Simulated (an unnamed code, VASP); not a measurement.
# Cross-check of TaTeSe (1T-TaSeTe monolayer) between VASP and the unnamed code

Wanted: the spread between two codes on one cell, functional and k mesh. The structure shown is the end of the unnamed-code relaxation below.

Main program and level: unnamed code; plane waves, with VASP 6.6.1 beside it; PBE.

## 1. Set-up

The cell holds 3 atoms: 1 Te, 1 Ta and 1 Se. Its edges and angles: a = 3.599 Å, b = 3.599 Å, c = 30.921 Å, α = 90.0°, β = 90.0°, γ = 120.0°. Vacuum lies along c. The height across the vacuum is the one that the program set for its solve, not the one typed.

## 2. The unnamed code: relaxation, PBE

The unnamed code runs on its default PAW (the set named soft_2) files.

This run makes the geometry at which the two programs are then compared.

File input.yaml:

```yaml
crystal:
  lattice:
    - [3.827645, 0.0, 0.0]
    - [-1.9138225, 3.3148378067, 0.0]
    - [0.0, 0.0, 21.5605983637]
  atoms:
    - { symbol: Te, position: [0.6666666667, 0.3333333333, 0.4174281181] }
    - { symbol: Ta, position: [0.0, 0.0, 0.5066589698], spin: 1.0 }
    - { symbol: Se, position: [0.3333333333, 0.6666666667, 0.5825718819] }
  periodic: [true, true, false]
magnetization:
  spin_polarized: true
kpoints:
  mp_grid: { grid: [9, 9, 1] }
hamiltonian:
  xc: pbe
scf:
  occupations: { method: fermi_dirac, width: 0.05 }
relax:
  f_tol: 0.01
  max_steps: 90
  cell: {}
```

Launch:

```bash
dft run input.yaml --threads 4 --pin off --max-ram 8192MiB --backend cpu --events-out ev --progress --plain --runs-dir out
```

Numbers of over 12 decimals in the logs are rounded to 6 here.

Log:

```text
Warning: crystal.periodic: the lattice vector that does not repeat stood 0.000° off the slab's normal, 21.561 Å along it as the deck builds it. The run solves the slab on a vector along the normal, 30.921 Å long, with every atom where it was (on the deck's vector they left 18.00 Å outside them, and the widest stretch free of ions among them is 1.92 Å). A fractional position that the run reports is one of the run's ce [...]
crystal.periodic: the lattice vector that does not repeat stood 0.000° off the slab's normal, 21.561 Å along it as the deck builds it. The run solves the slab on a vector along the normal, 30.921 Å long, with every atom where it was (on the deck's vector they left 18.00 Å outside them, and the widest stretch free of ions among them is 1.92 Å). A fractional position that the run reports is one of the run's cell, which [...]
Engine: dft, x86_64-unknown-linux-gnu
Pseudopotentials: kind: paw
Pseudopotential: Te, paw, valence charge 16, recommended cutoff 420 eV (normal), Te.paw
Pseudopotential: Ta, paw, valence charge 13, recommended cutoff 420 eV (normal), Ta.paw
Pseudopotential: Se, paw, valence charge 16, recommended cutoff 420 eV (normal), Se.paw
Functional definition: PBE
  parameter kappa = 0.804
  parameter beta = 0.066725
  exchange = pbe_x(kappa = kappa, mu = beta*pi^2/3)
  correlation = pbe_c(beta = beta)
Crystal: 3 atoms, lattice volume = 392.329 Å³
Basis set: ecut = 420 eV, 7675 PW (Γ), exchange–correlation on 54×54×432 points (8 copies of the dense FFT grid, shifted against one another)
Bands: 28, of which v1, the nominal top of the filled ones, is band 23 counted from 1 (22 counted from 0)
Symmetry: 6 space group operations
Space group: P3m1 (ITA 156), of the structure as read, at distance tolerance 7.3e-5 Å
Magnetic group: BNS 156.49 (UNI 1279), of the structure as read, at distance tolerance 7.3e-5 Å
k-points: 12 of 81 (time reversal used)
Non-local potential: Te, projectors of the file, l = 0: 2, l = 1: 2, l = 2: 2, l = 3: 2
Non-local potential: Ta, projectors of the file, l = 0: 3, l = 1: 2, l = 2: 2, l = 3: 1
Non-local potential: Se, projectors of the file, l = 0: 2, l = 1: 2, l = 2: 3, l = 3: 1
PAW form: soft (Blöchl's): semilocal exchange-correlation on the pseudo side does not see the compensation charge
PAW one-centre angular grid: Te, 590 points (default); XC on 64 Gauss nodes
PAW one-centre angular grid: Ta, 590 points (default); XC on 64 Gauss nodes
PAW one-centre angular grid: Se, 590 points (default); XC on 64 Gauss nodes
Initial density: superposition of atomic densities (neutral atoms: chi_scale 0, normalization atom)
Starting moments: Σ|m| = 1 μB on 1 of 3 sites
Initial wavefunctions: pseudopotential atomic-orbital guess
Functional: x = pbe(κ = 0.804, μ = 0.219515), c = pbe(β = 0.066725)
[...]
preconditioner: auto → LDOS  [metal: Δε(μ)=0.062 eV  Ē_g=8.010 eV  σ=0.050 eV  W_gap=0.28  n_scr=14 (ndim 8)  ℏωp=8.2 eV  f_vac=0.761  D(μ)=2.86/eV (n_scr^D=12)]
spin=Collinear: LDOS preconditioning applied to the charge; magnetization (m = ρ↑ − ρ↓) channel mixes plain (no charge-response kernel on spin).
SCF iter   2: F=—  HF=-22382.905432 eV  |F-HF|=—  |Δ(HF+E_count)|=   1.91e-4  Δρ=1.04e-4 (↑1.04e-4 ↓9.46e-5)  dr2=1.80e-4  dr2_m=5.13e-6  M=-0.010 μB ∫|m|=0.011 μB  β_m=0.49  ethr=2.68e-6  ⟨swp⟩=3.4  Hψ=1198  notcnv=0
SCF iter   3: F=—  HF=-22382.905445 eV  |F-HF|=—  |Δ(HF+E_count)|=   1.23e-5  Δρ=5.97e-5 (↑5.97e-5 ↓5.06e-5)  dr2=7.37e-5  dr2_m=2.82e-6  M=-0.008 μB ∫|m|=0.009 μB  β_m=0.70  ethr=3.99e-7  ⟨swp⟩=1.9  Hψ=813  notcnv=0
SCF iter   4: F=—  HF=-22382.905456 eV  |F-HF|=—  |Δ(HF+E_count)|=   1.11e-5  Δρ=2.06e-5 (↑1.91e-5 ↓2.06e-5)  dr2=1.57e-6  dr2_m=8.55e-7  M=-0.004 μB ∫|m|=0.005 μB  β_m=0.72  ethr=1.64e-7  ⟨swp⟩=3.1  Hψ=1023  notcnv=0
SCF iter   5: F=—  HF=-22382.905457 eV  |F-HF|=—  |Δ(HF+E_count)|=   1.56e-6  Δρ=1.20e-5 (↑1.08e-5 ↓1.20e-5)  dr2=4.47e-7  dr2_m=3.70e-7  M=-0.004 μB ∫|m|=0.004 μB  β_m=0.86  ethr=3.49e-9  ⟨swp⟩=3.9  Hψ=1584  notcnv=0
iter 6 did not close the SCF: its close was put off for a magnetic moment that had not settled (scf_convergence_deferred on its scf_iter line)
SCF iter   6: F=-22382.905458 eV  HF=-22382.905458 eV  |F-HF|=7.57e-8  |Δ(HF+E_count)|=   5.81e-7  Δρ=4.79e-6 (↑3.75e-6 ↓4.79e-6)  dr2=4.69e-8  dr2_m=5.01e-8  M=-0.002 μB ∫|m|=0.003 μB  β_m=0.93  ethr=6.67e-10  ⟨swp⟩=4.1  Hψ=3122  notcnv=0
iter 7 did not close the SCF: its close was put off for a magnetic moment that had not settled (scf_convergence_deferred on its scf_iter line)
SCF iter   7: F=-22382.905458 eV  HF=-22382.905458 eV  |F-HF|=2.65e-8  |Δ(HF+E_count)|=   2.36e-7  Δρ=2.99e-6 (↑2.99e-6 ↓2.02e-6)  dr2=6.82e-8  dr2_m=1.53e-8  M=-0.001 μB ∫|m|=0.001 μB  β_m=0.92  ethr=1.04e-10  ⟨swp⟩=3.0  Hψ=2766  notcnv=0
iter 8 did not close the SCF: its close was put off for a magnetic moment that had not settled (scf_convergence_deferred on its scf_iter line)
SCF iter   8: F=-22382.905458 eV  HF=-22382.905458 eV  |F-HF|=1.95e-8  |Δ(HF+E_count)|=   1.26e-7  Δρ=1.26e-6 (↑1.26e-6 ↓6.68e-7)  dr2=2.17e-8  dr2_m=1.04e-9  M=-0.000 μB ∫|m|=0.000 μB  β_m=0.90  ethr=1.04e-10  ⟨swp⟩=3.1  Hψ=2726  notcnv=0
[...]
Basis set: ecut = 420 eV, 6691 PW (Γ), exchange–correlation on 50×50×432 points (8 copies of the dense FFT grid, shifted against one another)
Initial wavefunctions: pseudopotential atomic-orbital guess (no wavefunctions were taken with the density)
iter 1 solved again at ethr=6.78e-7 eV; its pass at ethr=3.10e-3 eV (dr2=3.05e-4 eV) is discarded
SCF iter   1: F=—  HF=-22382.904187 eV  |F-HF|=—  |Δ(HF+E_count)|=         —  Δρ=2.40e-5 (↑2.40e-5 ↓2.40e-5)  dr2=9.92e-7  dr2_m=3.10e-11  M=-0.000 μB ∫|m|=0.000 μB  β_m=0.65  ethr=6.78e-7  ⟨swp⟩=6.8  Hψ=7073  notcnv=0
preconditioner: auto → LDOS  [metal: Δε(μ)=0.072 eV  Ē_g=8.021 eV  σ=0.050 eV  W_gap=0.32  n_scr=14 (ndim 8)  ℏωp=8.2 eV  f_vac=0.761  D(μ)=2.84/eV (n_scr^D=10)]
spin=Collinear: LDOS preconditioning applied to the charge; magnetization (m = ρ↑ − ρ↓) channel mixes plain (no charge-response kernel on spin).
SCF iter   2: F=—  HF=-22382.904271 eV  |F-HF|=—  |Δ(HF+E_count)|=   8.47e-5  Δρ=8.49e-6 (↑8.48e-6 ↓8.49e-6)  dr2=2.18e-7  dr2_m=2.05e-11  M=-0.000 μB ∫|m|=0.000 μB  β_m=0.51  ethr=2.20e-9  ⟨swp⟩=4.4  Hψ=1812  notcnv=0
SCF iter   3: F=—  HF=-22382.904272 eV  |F-HF|=—  |Δ(HF+E_count)|=   2.27e-7  Δρ=3.48e-6 (↑3.48e-6 ↓3.48e-6)  dr2=2.21e-8  dr2_m=1.38e-11  M=-0.000 μB ∫|m|=0.000 μB  β_m=0.59  ethr=4.83e-10  ⟨swp⟩=2.7  Hψ=1258  notcnv=0
SCF iter   4: F=—  HF=-22382.904272 eV  |F-HF|=—  |Δ(HF+E_count)|=   7.34e-8  Δρ=4.77e-7 (↑4.75e-7 ↓4.77e-7)  dr2=1.27e-9  dr2_m=8.63e-12  M=-0.000 μB ∫|m|=0.000 μB  β_m=0.66  ethr=4.92e-11  ⟨swp⟩=3.3  Hψ=1427  notcnv=0
SCF iter   5: F=—  HF=-22382.904272 eV  |F-HF|=—  |Δ(HF+E_count)|=   3.56e-9  Δρ=1.11e-7 (↑1.04e-7 ↓1.11e-7)  dr2=9.05e-11  dr2_m=5.28e-12  M=-0.000 μB ∫|m|=0.000 μB  β_m=0.67  ethr=2.82e-12  ⟨swp⟩=3.1  Hψ=1422  notcnv=0
SCF iter   6: F=—  HF=-22382.904272 eV  |F-HF|=—  |Δ(HF+E_count)|=  9.79e-10  Δρ=4.03e-8 (↑3.51e-8 ↓4.03e-8)  dr2=1.09e-11  dr2_m=3.19e-12  M=-0.000 μB ∫|m|=0.000 μB  β_m=0.70  ethr=1.00e-12  ⟨swp⟩=2.3  Hψ=982  notcnv=0
SCF iter   7: F=-22382.904272 eV  HF=-22382.904272 eV  |F-HF|=1.09e-11  |Δ(HF+E_count)|=  1.56e-10  Δρ=1.95e-8 (↑1.44e-8 ↓1.95e-8)  dr2=1.28e-12  dr2_m=7.90e-13  M=-0.000 μB ∫|m|=0.000 μB  ethr=1.00e-12  ⟨swp⟩=8.8  Hψ=4030  notcnv=0
the starting moments were not kept: the SCF closed with an absolute magnetisation of 1.0e-5 μB, where they sum to 1 μB in size (1 site). That is at most 0.1 of that sum. Measured as dr2_m measures the in/out step, that magnetisation stands 1.5e-11 eV from none, at or under the dr2_threshold of 1.6e-11 eV: it is no larger than a step whose dr2_m would equal this threshold.
SCF 6 converged in 7 iterations: F = -22382.904272 eV  dr2 = 1.28e-12
relax step   6: F+E_penalty+E_count = -22382.90427180 eV  Δ(F+E_penalty+E_count) = +1.187e-3 eV  max|allowed force component| = 5.706e-3 eV/Å  Δτ_max = 0.0000 Å  P = -0.047 N/m  Ω = 346.836 Å³  fix = [c, alpha, beta]  reactions: c -0.000 N/m  stress off target by 4.71e-2 N/m on what of the cell is left free  SCF on the basis re-selected at this cell (its energy is not comparable with the rows above)  (7 SCF iters)
basis re-selected at this cell: Δ(F+E_penalty+E_count) = +1.187e-3 eV, ΔP = -0.009 N/m vs the last step (what re-selecting the basis moved, of the pressure what is left beyond the Pulay correction that the steps carried, after the strain that the cell walked since its last selection, with what the two solves' SCF thresholds leave and, on support functions, any second-order correction that the steps lacked; it is no measure of the basis error at this ecutwfc). The dense FFT grid was sized anew with the basis: this SCF ran on 25×25×216 points, the steps before it on 27×27×216, so part of this shift can come from that change (see relax.cell in the input reference). [rest of the remark cut]
SCF converged after 7 iterations
Magnetization: -0.0000 μB (22.5000 up, 22.5000 down)
Absolute magnetization: 0.0000 μB (∫|ρ↑−ρ↓|, with the PAW one-centre terms)
Spin contamination: 0.0000 ħ² per cell (⟨S²⟩ above its minimum at these occupations)
Per-site moments (μB) at R_I (Å): [(1.7267485415874515e-7, 1.160972), (-5.493553899130201e-6, 1.076289), (-2.2392364448264315e-7, 1.076289)]
Free energy (F): -22382.904272 eV
Harris-Foulkes:  -22382.904272 eV  (|F-HF|=1.09e-11)
Internal energy: -22382.881845 eV  (E = F + TS)
E sigma→0 (E₀):  -22382.893059 eV
Entropy (-TS):   -0.022426 eV (-7.475 meV/atom)
Fermi energy:    -4.475729 eV
--- Per-component energies (eV) ---
  E_band       = -1486.895816
  E_kinetic    = 664.220353
  E_local      = -101362.449029  (includes V_loc(G=0)·N_el)
  E_nonlocal   = -891.771547
  E_hartree    = 50391.726185
  E_xc         = -446.726991
  E_vxc        = -406.042773  (∫ρ·V_xc dr)
  E_paw        = -14970.376600  (= ΣΔE_a)
  E_vpaw       = -274.304578  (= ΣTr[D̂ρ^β])
  E_aug_tail   = -0.000618  (compensation charges beyond the density's cutoff)
  E_ewald      = 44232.496401
  E_smearing   = -0.022426  (= −TS)
  E_closure    = 0.000000  (closes the sum)
  Σ components = -22382.904272   (vs F -22382.904272, Δ=0.00e0)
--- Forces (eV/Å), atoms counted from 1 ---
  atom   1  Te    -0.00000000    -0.00000000     0.00563799
  atom   2  Ta     0.00000000     0.00000000    -0.00570565
  atom   3  Se     0.00000000     0.00000000     0.00006782
  max |Σ_I F_I| component: 1.52e-7 eV/Å
--- 2D stress c σ (N/m, compression-positive) ---
       -0.047104       0.000000       0.000000
        0.000000      -0.047104       0.000000
        0.000000       0.000000      -0.000000
  P = ½ c Tr σ = -0.0471 N/m
--- Relaxed structure (5 steps of the walk, 5 accepted, 1 SCFs on fresh bases) ---
  F+E_penalty+E_count = -22382.90427180 eV   max|allowed force component| = 5.706e-3 eV/Å   (the final SCF, on the basis selected at the relaxed cell)
  cell:  # Å, volume = 346.8362 Å³
    - [3.598892, 0.0, 0]
    - [-1.799446, 3.116732, 0]
    - [0, 0, 30.921197]
  atoms:
    - { symbol: Te, position: [0.666667, 0.333333, 0.292243] }
    - { symbol: Ta, position: [3.203101235752051e-19, 0, 0.353638] }
    - { symbol: Se, position: [0.333333, 0.666667, 0.404675] }
```

The job ended after 31 s (4 threads of AMD EPYC 9R14 (Zen 4), shared host; peak memory 0.91 GiB).

Reading the cycles: dr2 is the Hartree energy of the density residual (eV), the measure of convergence; HF is the Harris–Foulkes estimate of the energy, which meets the free energy F at convergence.

[end of part 1 of 2]

[Lines on the potential files, build, host, timing and source positions are cut from VASP's logs without a mark.]

[Logs are printed without paths, hosts, clocks, repeated set-up lines and the standing remarks that a program may print on its own settings, such as how far it seeks lower states.]

[Hosts, paths, dates, database ids (printed as entryN), source tags and the programs' standing remarks are cut or masked in the printed files.]

[VASP runs that did not converge can be left out without a line of their own.]
